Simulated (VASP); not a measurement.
Calculation: LDA (Ceperley-Alder, Perdew-Zunger), VASP's LDA PAW potentials (set 64) (plane waves; VASP 6.6.1).

Gaps are without spin-orbit coupling.

Question: Order these relaxed crystals by band gap, smallest first: CdCl2, P-4m2 (115) (not its usual R-3m form); KMgF3, Pm-3m (221); LiCoS2, R3m (160); C, C2/m (12) (stacked graphite layers).

Answer: C, C2/m (12) (stacked graphite layers, a semimetal: no gap), LiCoS2, R3m (160) (0.44 eV), CdCl2, P-4m2 (115) (2.67 eV), KMgF3, Pm-3m (221) (7.49 eV)
